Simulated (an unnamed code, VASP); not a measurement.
# Ti16Si30H5N16 (TiN(100) on Si(100), film 6.4 A thick): VASP beside the unnamed code

One calculation is typed for both programs; each brings its own data sets. How far apart do they land? The cell is taken from a series of runs on this material, whose earlier steps may have relaxed, scaled, displaced or heated it; both programs get it as it stands.

Main program and level: unnamed code; plane waves, with VASP 6.6.1 beside it; PBE.

## (1) Set-up

The cell holds 134 atoms: 60 Si, 32 N, 32 Ti and 10 H. Cell: a = 8.647 Å, b = 8.647 Å, c = 37.415 Å, α = 90.0°, β = 90.0°, γ = 90.0°. It derives from Si. TiN(100) slab, 2 repeats (6.4 A between outer planes), strained in the plane by up to 1.7 % to a cell of 75 A^2 of Si(100) (3 repeats); H on the bottom face;, lowest layers held; starting gap 2.0 A. Of 3 lateral registries the lowest after a short relaxation was kept. Relaxed with the MACE-MP-0b2 potential. The H of the bottom face were then freed and relaxed too. Lattice constants are starting values near those of PBE. Vacuum lies along c.

## (2) VASP: single point, PBE

A single point takes one fixed geometry, so differences don't come from the geometry; what else differs is listed under the comparison.

Lines of VASP's logs that name or quote its potential files are left out.

Contents of INCAR:

```
SYSTEM = Ti16Si30H5N16
PREC = Accurate
ENCUT = 520
EDIFF = 1E-06
NELM = 120
ISMEAR = -1
SIGMA = 0.025
LREAL = Auto
ALGO = Normal
GGA = PE
NBANDS = 490
LASPH = .TRUE.
LORBIT = 11
LWAVE = .FALSE.
LCHARG = .FALSE.
ISIF = 2
GGA_COMPAT = .FALSE.
```

Contents of POSCAR:

```
Ti16Si30H5N16
1.0
    8.6472500000      0.0000000000      0.0000000000
    0.0000000000      8.6472500000      0.0000000000
    0.0000000000      0.0000000000     37.4147500000
Si N Ti H
60 32 32 10
Direct
    0.2990400000      0.3998700000      0.1974200000
    0.5037900000      0.4958500000      0.2346600000
    0.4029900000      0.6948700000      0.2713700000
    0.2043100000      0.5937400000      0.3080700000
    0.3039100000      0.3942400000      0.3446200000
    0.5044800000      0.4948200000      0.3810000000
    0.4035100000      0.6939200000      0.4176100000
    0.2037400000      0.5937400000      0.4540100000
    0.2973300000      0.3865300000      0.4896700000
    0.4923200000      0.4829400000      0.5266400000
    0.4045000000      0.6951100000      0.5601000000
    0.1871100000      0.6297000000      0.5946200000
    0.7011600000      0.5980500000      0.1985600000
    0.9012500000      0.6992700000      0.2355200000
    0.8000200000      0.8995500000      0.2714800000
    0.6032000000      0.7939400000      0.3080200000
    0.7035600000      0.5941000000      0.3444100000
    0.9030900000      0.6934900000      0.3810300000
    0.8030300000      0.8927100000      0.4177100000
    0.6029200000      0.7930600000      0.4545600000
    0.6991300000      0.5930700000      0.4916500000
    0.9096600000      0.7015500000      0.5243100000
    0.8187600000      0.8848900000      0.5668900000
    0.6379300000      0.7143900000      0.5919700000
    0.0991200000      0.8001500000      0.1979800000
    0.3036600000      0.8938500000      0.2350600000
    0.2021200000      0.0976300000      0.2709100000
    0.0039200000      0.9944300000      0.3077300000
    0.1029800000      0.7937000000      0.3443400000
    0.3016100000      0.8933400000      0.3811000000
[... 98 atom lines left out ...]
    0.0276900000      0.9467100000      0.1853100000
    0.1359700000      0.7173700000      0.1641100000
    0.4222000000      0.1429100000      0.1857200000
    0.5409900000      0.9188600000      0.1644900000
    0.9517000000      0.1255700000      0.1653400000
    0.8333400000      0.3477200000      0.1866500000
```

Contents of KPOINTS:

```
Automatic mesh
0
Gamma
2 2 1
0 0 0
```

The projector-augmented-wave data sets are Si, N, Ti_sv and H (PBE family, release 64).

Launch:

```bash
> export OMP_NUM_THREADS=3
> mpirun -np 1 vasp_std
```

Numbers of over 12 decimals in the logs are rounded to 6 here.

The program printed:

```text
[banner, memory and clock lines left out]
running    1 mpi-ranks, on    1 nodes
[...]
Offloading initialized ...    1 GPUs detected
[...]
LDA part: xc-table for (Slater+PW92), standard interpolation
 POSCAR, INCAR and KPOINTS ok, starting setup
[...]
entering main loop
       N       E                     dE             d eps       ncg     rms          rms(c)
DAV:   1     0.905932647920E+04    0.90593E+04   -0.36481E+05  4256   0.156E+03
DAV:   2     0.558335615748E+03   -0.85010E+04   -0.81313E+04  4128   0.455E+02
DAV:   3    -0.959417094673E+03   -0.15178E+04   -0.14891E+04  5800   0.176E+02
DAV:   4    -0.112815335975E+04   -0.16874E+03   -0.16788E+03  5648   0.533E+01
[...]
DAV:  51    -0.967489686737E+03    0.13561E-05   -0.72174E-07  3184   0.272E-03    0.148E-03
DAV:  52    -0.967489687903E+03   -0.11657E-05   -0.38304E-07  2872   0.848E-04    0.112E-03
DAV:  53    -0.967489688776E+03   -0.87352E-06   -0.16964E-07  2696   0.651E-04
   1 F= -.96748969E+03 E0= -.96746813E+03  d E =-.431209E-01
```

From OUTCAR (step 2):

```text
  FREE ENERGIE OF THE ION-ELECTRON SYSTEM (eV)
  ---------------------------------------------------
  free  energy   TOTEN  =      -967.4896887763 eV

  energy  without entropy=     -967.4465678358  energy(sigma->0) =     -967.46812831
```

## (3) the unnamed code: single point, PBE

The unnamed code runs on its default PAW (the set named soft_2) files.

The same cell, functional, mesh and smearing now go to the unnamed code, which takes its cutoff from its data sets.

Contents of input.yaml:

```yaml
crystal:
  lattice:
    - [8.64725, 0.0, 0.0]
    - [0.0, 8.64725, 0.0]
    - [0.0, 0.0, 37.41475]
  atoms:
    - { symbol: Si, position: [0.29904, 0.39987, 0.19742] }
    - { symbol: Si, position: [0.50379, 0.49585, 0.23466] }
    - { symbol: Si, position: [0.40299, 0.69487, 0.27137] }
    - { symbol: Si, position: [0.20431, 0.59374, 0.30807] }
    - { symbol: Si, position: [0.30391, 0.39424, 0.34462] }
    - { symbol: Si, position: [0.50448, 0.49482, 0.381] }
    - { symbol: Si, position: [0.40351, 0.69392, 0.41761] }
    - { symbol: Si, position: [0.20374, 0.59374, 0.45401] }
    - { symbol: Si, position: [0.29733, 0.38653, 0.48967] }
    - { symbol: Si, position: [0.49232, 0.48294, 0.52664] }
    - { symbol: Si, position: [0.4045, 0.69511, 0.5601] }
    - { symbol: Si, position: [0.18711, 0.6297, 0.59462] }
    - { symbol: Si, position: [0.70116, 0.59805, 0.19856] }
    - { symbol: Si, position: [0.90125, 0.69927, 0.23552] }
    - { symbol: Si, position: [0.80002, 0.89955, 0.27148] }
    - { symbol: Si, position: [0.6032, 0.79394, 0.30802] }
    - { symbol: Si, position: [0.70356, 0.5941, 0.34441] }
    - { symbol: Si, position: [0.90309, 0.69349, 0.38103] }
    - { symbol: Si, position: [0.80303, 0.89271, 0.41771] }
    - { symbol: Si, position: [0.60292, 0.79306, 0.45456] }
    - { symbol: Si, position: [0.69913, 0.59307, 0.49165] }
    - { symbol: Si, position: [0.90966, 0.70155, 0.52431] }
    - { symbol: Si, position: [0.81876, 0.88489, 0.56689] }
    - { symbol: Si, position: [0.63793, 0.71439, 0.59197] }
    - { symbol: Si, position: [0.09912, 0.80015, 0.19798] }
    - { symbol: Si, position: [0.30366, 0.89385, 0.23506] }
    - { symbol: Si, position: [0.20212, 0.09763, 0.27091] }
    - { symbol: Si, position: [0.00392, 0.99443, 0.30773] }
    - { symbol: Si, position: [0.10298, 0.7937, 0.34434] }
    - { symbol: Si, position: [0.30161, 0.89334, 0.3811] }
    - { symbol: Si, position: [0.20383, 0.09442, 0.41759] }
    - { symbol: Si, position: [0.0016, 0.99765, 0.45388] }
    - { symbol: Si, position: [0.11, 0.80135, 0.48925] }
    - { symbol: Si, position: [0.3118, 0.90208, 0.52605] }
    - { symbol: Si, position: [0.20696, 0.09114, 0.56623] }
    - { symbol: Si, position: [0.06272, 0.90841, 0.60199] }
    - { symbol: Si, position: [0.49834, 0.99865, 0.19839] }
    - { symbol: Si, position: [0.6987, 0.09791, 0.23479] }
    - { symbol: Si, position: [0.60119, 0.29691, 0.27157] }
    - { symbol: Si, position: [0.40255, 0.19334, 0.30801] }
    - { symbol: Si, position: [0.50246, 0.99374, 0.34469] }
    - { symbol: Si, position: [0.7034, 0.09352, 0.38117] }
    - { symbol: Si, position: [0.60483, 0.29534, 0.41752] }
    - { symbol: Si, position: [0.40662, 0.19214, 0.45373] }
    - { symbol: Si, position: [0.51391, 0.99804, 0.49134] }
    - { symbol: Si, position: [0.70566, 0.09248, 0.53233] }
    - { symbol: Si, position: [0.59137, 0.29499, 0.56797] }
    - { symbol: Si, position: [0.35148, 0.25945, 0.60492] }
    - { symbol: Si, position: [0.90759, 0.20225, 0.19952] }
    - { symbol: Si, position: [0.09901, 0.30161, 0.23548] }
    - { symbol: Si, position: [0.00062, 0.49986, 0.27201] }
    - { symbol: Si, position: [0.80321, 0.39315, 0.30819] }
    - { symbol: Si, position: [0.90454, 0.19342, 0.34475] }
    - { symbol: Si, position: [0.10436, 0.29536, 0.38133] }
    - { symbol: Si, position: [0.0021, 0.4944, 0.41803] }
    - { symbol: Si, position: [0.80236, 0.39425, 0.45511] }
    - { symbol: Si, position: [0.89712, 0.19169, 0.49223] }
    - { symbol: Si, position: [0.09984, 0.28689, 0.52762] }
    - { symbol: Si, position: [0.00221, 0.49955, 0.55958] }
    - { symbol: Si, position: [0.77099, 0.4708, 0.59184] }
    - { symbol: "N", position: [0.33363, 0.20015, 0.66867] }
    - { symbol: Ti, position: [0.59094, 0.21552, 0.67636] }
    - { symbol: Ti, position: [0.33063, 0.21498, 0.72973] }
    - { symbol: "N", position: [0.57885, 0.20982, 0.72882] }
    - { symbol: "N", position: [0.32879, 0.20925, 0.78561] }
    - { symbol: Ti, position: [0.57772, 0.20885, 0.78484] }
    - { symbol: Ti, position: [0.32931, 0.21103, 0.83818] }
    - { symbol: "N", position: [0.57835, 0.20782, 0.84324] }
    - { symbol: "N", position: [0.5743, 0.45962, 0.67525] }
    - { symbol: Ti, position: [0.82756, 0.46025, 0.67599] }
    - { symbol: Ti, position: [0.57509, 0.46013, 0.73136] }
    - { symbol: "N", position: [0.82777, 0.45794, 0.73047] }
    - { symbol: "N", position: [0.5784, 0.45812, 0.78742] }
    - { symbol: Ti, position: [0.82884, 0.45962, 0.78618] }
    - { symbol: Ti, position: [0.57954, 0.45687, 0.83939] }
    - { symbol: "N", position: [0.82941, 0.45694, 0.84426] }
    - { symbol: "N", position: [0.33529, 0.71575, 0.67521] }
    - { symbol: Ti, position: [0.58235, 0.70393, 0.67589] }
    - { symbol: Ti, position: [0.33256, 0.70434, 0.73117] }
    - { symbol: "N", position: [0.57984, 0.70804, 0.73052] }
    - { symbol: "N", position: [0.32964, 0.70769, 0.78697] }
    - { symbol: Ti, position: [0.5795, 0.70746, 0.78618] }
    - { symbol: Ti, position: [0.33124, 0.70544, 0.83923] }
    - { symbol: "N", position: [0.57872, 0.70928, 0.84417] }
    - { symbol: "N", position: [0.58005, 0.96052, 0.67433] }
    - { symbol: Ti, position: [0.81744, 0.952, 0.67649] }
    - { symbol: Ti, position: [0.58008, 0.9572, 0.73145] }
    - { symbol: "N", position: [0.82977, 0.95695, 0.72881] }
    - { symbol: "N", position: [0.57947, 0.95808, 0.78739] }
    - { symbol: Ti, position: [0.83029, 0.95691, 0.78509] }
    - { symbol: Ti, position: [0.57941, 0.95959, 0.83899] }
    - { symbol: "N", position: [0.82949, 0.95886, 0.84327] }
    - { symbol: "N", position: [0.82887, 0.20591, 0.67394] }
    - { symbol: Ti, position: [0.06326, 0.21846, 0.67611] }
    - { symbol: Ti, position: [0.82827, 0.21044, 0.73145] }
    - { symbol: "N", position: [0.07866, 0.20694, 0.72819] }
    - { symbol: "N", position: [0.8287, 0.20863, 0.78734] }
    - { symbol: Ti, position: [0.08049, 0.20778, 0.7844] }
    - { symbol: Ti, position: [0.82848, 0.20932, 0.83888] }
    - { symbol: "N", position: [0.07999, 0.20701, 0.84258] }
    - { symbol: "N", position: [0.07357, 0.45288, 0.67502] }
    - { symbol: Ti, position: [0.32493, 0.47474, 0.67139] }
    - { symbol: Ti, position: [0.07928, 0.45996, 0.73137] }
    - { symbol: "N", position: [0.32836, 0.4581, 0.72814] }
    - { symbol: "N", position: [0.07897, 0.45791, 0.78705] }
    - { symbol: Ti, position: [0.32647, 0.45959, 0.78619] }
    - { symbol: Ti, position: [0.07928, 0.45984, 0.83918] }
    - { symbol: "N", position: [0.32876, 0.45756, 0.84405] }
    - { symbol: "N", position: [0.83268, 0.70731, 0.67565] }
    - { symbol: Ti, position: [0.07302, 0.69465, 0.67521] }
    - { symbol: Ti, position: [0.82837, 0.70493, 0.73198] }
    - { symbol: "N", position: [0.07893, 0.70789, 0.72926] }
    - { symbol: "N", position: [0.82934, 0.70776, 0.78762] }
    - { symbol: Ti, position: [0.0821, 0.70631, 0.7858] }
    - { symbol: Ti, position: [0.82716, 0.70734, 0.83947] }
    - { symbol: "N", position: [0.07942, 0.70955, 0.84368] }
    - { symbol: "N", position: [0.0732, 0.95903, 0.66569] }
    - { symbol: Ti, position: [0.3482, 0.94922, 0.67647] }
    - { symbol: Ti, position: [0.07817, 0.9534, 0.73101] }
    - { symbol: "N", position: [0.32944, 0.9583, 0.72844] }
    - { symbol: "N", position: [0.07949, 0.95709, 0.78597] }
    - { symbol: Ti, position: [0.32803, 0.95831, 0.78485] }
    - { symbol: Ti, position: [0.07874, 0.95585, 0.83829] }
    - { symbol: "N", position: [0.32861, 0.9591, 0.84259] }
    - { symbol: H, position: [0.33714, 0.31474, 0.16395] }
    - { symbol: H, position: [0.23026, 0.54646, 0.18399] }
    - { symbol: H, position: [0.74198, 0.51826, 0.16454] }
    - { symbol: H, position: [0.62649, 0.74334, 0.18582] }
    - { symbol: H, position: [0.02769, 0.94671, 0.18531] }
    - { symbol: H, position: [0.13597, 0.71737, 0.16411] }
    - { symbol: H, position: [0.4222, 0.14291, 0.18572] }
    - { symbol: H, position: [0.54099, 0.91886, 0.16449] }
    - { symbol: H, position: [0.9517, 0.12557, 0.16534] }
    - { symbol: H, position: [0.83334, 0.34772, 0.18665] }
kpoints:
  mp_grid: { grid: [2, 2, 1] }
hamiltonian:
  xc: pbe
scf:
  occupations: { method: fermi_dirac, width: 0.025 }
output:
  forces: true
  eigenvalues: true
```

Launch:

```bash
> dft run input.yaml --threads 5 --pin off --max-ram 81920MiB --backend cuda --events-out ev --progress --plain --runs-dir out
```

The program printed:

```text
Engine: dft, x86_64-unknown-linux-gnu
Pseudopotentials: kind: paw
Pseudopotential: Si, paw, valence charge 4, recommended cutoff 420 eV (normal), Si.paw
Pseudopotential: N, paw, valence charge 5, recommended cutoff 420 eV (normal), N.paw
Pseudopotential: Ti, paw, valence charge 12, recommended cutoff 420 eV (normal), Ti.paw
Pseudopotential: H, paw, valence charge 1, recommended cutoff 420 eV (normal), H.paw
Functional definition: PBE
  parameter kappa = 0.804
  parameter beta = 0.066725
  exchange = pbe_x(kappa = kappa, mu = beta*pi^2/3)
  correlation = pbe_c(beta = beta)
device memory: the entry about to start is reckoned to put 35.0 GiB on a device that reports 78.0 GiB free
GPU FFT provider: cuFFT
GPU libraries: cuBLAS 13.8.2, cuFFT 12.4.0, cuSOLVER 12.3.4
Crystal: 134 atoms, lattice volume = 2797.685 Å³
Basis set: ecut = 420 eV, 54837 PW (Γ), exchange–correlation on 120×120×512 points (8 copies of the dense FFT grid, shifted against one another)
Bands: 531, of which v1, the nominal top of the filled ones, is band 397 counted from 1 (396 counted from 0)
Symmetry: 1 space group operations
Space group: P1 (ITA 1), of the structure as read, at distance tolerance 1.4e-4 Å
k-points: 4
Non-local potential: Si, projectors of the file, l = 0: 2, l = 1: 2, l = 2: 2
Non-local potential: N, projectors of the file, l = 0: 2, l = 1: 2, l = 2: 1
Non-local potential: Ti, projectors of the file, l = 0: 3, l = 1: 2, l = 2: 3, l = 3: 1
Non-local potential: H, projectors of the file, l = 0: 2, l = 1: 1
PAW form: soft (Blöchl's): semilocal exchange-correlation on the pseudo side does not see the compensation charge
PAW one-centre angular grid: Si, 110 points (default); XC on 64 Gauss nodes
PAW one-centre angular grid: N, 110 points (default); XC on 64 Gauss nodes
PAW one-centre angular grid: Ti, 590 points (default); XC on 64 Gauss nodes
PAW one-centre angular grid: H, 110 points (default); XC on 64 Gauss nodes
Initial density: superposition of atomic densities (neutral atoms: chi_scale 0, normalization atom), corrected by the library's trained network
Initial wavefunctions: pseudopotential atomic-orbital guess
GPU buffer pool allocated for 921600 grid points (all kernels)
GPU transforms: local potential and band sums: pruned to the plane-wave sphere, on 60×60×250
Functional: x = pbe(κ = 0.804, μ = 0.219515), c = pbe(β = 0.066725)
SCF iter   1: F=—  HF=-130674.853438 eV  |F-HF|=—  |Δ(HF+E_count)|=         —  Δρ=5.23e-3  dr2=1.85e1  ethr=1.77e-3  ⟨swp⟩=7.5  Hψ=10051  notcnv=0  defer=213
preconditioner: auto → LDOS  [insulator: Δε(μ)=0.076 eV  Ē_g=7.760 eV  σ=0.025 eV  W_gap=0.51  n_scr=486 (ndim 8)  ℏωp=16.3 eV  f_vac=0.272  D(μ)=17.42/eV (n_scr^D=60)  ε∞_Penn≈5.4  β→1.0]
SCF iter   2: F=—  HF=-130675.055244 eV  |F-HF|=—  |Δ(HF+E_count)|=   2.02e-1  Δρ=7.69e-3  dr2=2.43e1  ethr=1.77e-3  ⟨swp⟩=2.2  Hψ=2636  notcnv=0  defer=389
SCF iter   3: F=—  HF=-130674.393242 eV  |F-HF|=—  |Δ(HF+E_count)|=   6.62e-1  Δρ=2.63e-3  dr2=1.45e0  ethr=1.77e-3  ⟨swp⟩=2.2  Hψ=1940  notcnv=0  defer=390
SCF iter   4: F=—  HF=-130674.421206 eV  |F-HF|=—  |Δ(HF+E_count)|=   2.80e-2  Δρ=1.62e-3  dr2=1.12e0  ethr=1.82e-4  ⟨swp⟩=4.0  Hψ=2904  notcnv=0  defer=119
automatic band count: iteration 4 solves 460 bands in place of 531: the levels show a gap, and the empty bands left out lie too high to hold charge; the band table lists the bands solved (type scf.n_extra_bands for more)
SCF iter   5: F=—  HF=-130674.359772 eV  |F-HF|=—  |Δ(HF+E_count)|=   6.14e-2  Δρ=6.56e-4  dr2=1.82e-1  ethr=1.42e-4  ⟨swp⟩=5.5  Hψ=4140  notcnv=0  defer=401
automatic band count: iteration 5 solves 531 bands in place of 460: the levels no longer show a gap clear of their residuals, so the SCF keeps every band
SCF iter   6: F=—  HF=-130674.337833 eV  |F-HF|=—  |Δ(HF+E_count)|=   2.19e-2  Δρ=3.24e-4  dr2=1.02e-2  ethr=2.29e-5  ⟨swp⟩=2.8  Hψ=2850  notcnv=0  defer=399
SCF iter   7: F=—  HF=-130674.340695 eV  |F-HF|=—  |Δ(HF+E_count)|=   2.86e-3  Δρ=1.87e-4  dr2=7.86e-3  ethr=1.28e-6  ⟨swp⟩=3.0  Hψ=2843  notcnv=0  defer=399
SCF iter   8: F=—  HF=-130674.343433 eV  |F-HF|=—  |Δ(HF+E_count)|=   2.74e-3  Δρ=1.13e-4  dr2=9.15e-4  ethr=9.90e-7  ⟨swp⟩=2.0  Hψ=2121  notcnv=0  defer=399
SCF iter   9: F=—  HF=-130674.337077 eV  |F-HF|=—  |Δ(HF+E_count)|=   6.36e-3  Δρ=5.86e-5  dr2=2.89e-4  ethr=1.15e-7  ⟨swp⟩=2.0  Hψ=2365  notcnv=0  defer=399
SCF iter  10: F=—  HF=-130674.337120 eV  |F-HF|=—  |Δ(HF+E_count)|=   4.31e-5  Δρ=2.37e-5  dr2=7.04e-5  ethr=3.64e-8  ⟨swp⟩=2.2  Hψ=2366  notcnv=0  defer=399
SCF iter  11: F=—  HF=-130674.340394 eV  |F-HF|=—  |Δ(HF+E_count)|=   3.27e-3  Δρ=1.37e-5  dr2=5.30e-6  ethr=8.86e-9  ⟨swp⟩=2.5  Hψ=4194  notcnv=0  defer=399
SCF iter  12: F=—  HF=-130674.340397 eV  |F-HF|=—  |Δ(HF+E_count)|=   2.47e-6  Δρ=7.36e-6  dr2=1.91e-6  ethr=6.67e-10  ⟨swp⟩=2.5  Hψ=2779  notcnv=0  defer=399
[...]
k-point 3: bands = [... 393 lower, 5.0081, 5.0556, 5.0734, 5.1310, 5.1614, 5.2361, 5.3170, 5.3411, ... 130 higher]
```

The job ended after 5.4 s (1 × NVIDIA H100 80GB HBM3 with 5 threads of AMD EPYC 7R13 (Zen 3), shared host; peak memory 4.1 GiB).

In the SCF lines HF is the Harris–Foulkes energy and dr2 the Hartree energy of the density residual, in eV; the loop may stop once dr2 is under the threshold and the program's other checks hold. Hψ counts applications of the Hamiltonian.

## (4) Comparison

Known differences besides the potentials themselves: the cutoff is 420 eV in the unnamed code and 520 eV in VASP (PREC = Accurate, projectors in real space). Total energies have different zeros and are not compared.

Forces on 10 of the 134 atoms, those with the largest forces and the largest differences (eV/Å; atoms numbered as in POSCAR):

```csv
atom,"unnamed code x, y, z","VASP x, y, z"
Si12,"-0.178, 0.311, 1.108","-0.176, 0.309, 1.100"
Si24,"-0.040, -0.042, 1.149","-0.038, -0.043, 1.144"
Si49,"-1.013, 0.276, 0.022","-1.017, 0.282, 0.012"
Si50,"0.932, -0.448, -0.103","0.930, -0.454, -0.103"
Si60,"0.043, 0.018, 1.080","0.042, 0.016, 1.074"
Ti108,"0.023, 0.024, 0.008","0.021, 0.030, 0.058"
Ti109,"0.604, -0.677, -0.252","0.615, -0.689, -0.273"
Ti112,"-0.024, -0.027, 0.019","-0.028, -0.026, 0.069"
Ti120,"-0.006, -0.001, 0.005","-0.005, 0.010, 0.054"
Ti121,"-0.585, 0.698, -0.320","-0.608, 0.713, -0.354"
```

The forces differ by 9.5 meV/Å r.m.s., which is 4.5 % of the r.m.s. force of 0.214 eV/Å (both taken over all components). Where the cell holds vacuum, a pressure given here is an average over it and none of the material.

## (5) What came out

| Quantity | Value |
| --- | --- |
| r.m.s. force difference (single point, PBE) | 4.5 % of the r.m.s. force |

In words: The r.m.s. force difference is 4.5 % of the r.m.s. force (single point, PBE), beyond the 3 % picked in this series as the mark of a large difference. How closely two codes agree says nothing of how well the functional describes the real material.

[Lines on the potential files, build, host, timing and source positions are cut from VASP's logs without a mark.]

[Logs are printed without paths, hosts, clocks, repeated set-up lines and the standing remarks that a program may print on its own settings, such as how far it seeks lower states.]

[Hosts, paths, dates, database ids (printed as entryN), source tags and the programs' standing remarks are cut or masked in the printed files.]

[VASP runs that did not converge can be left out without a line of their own.]
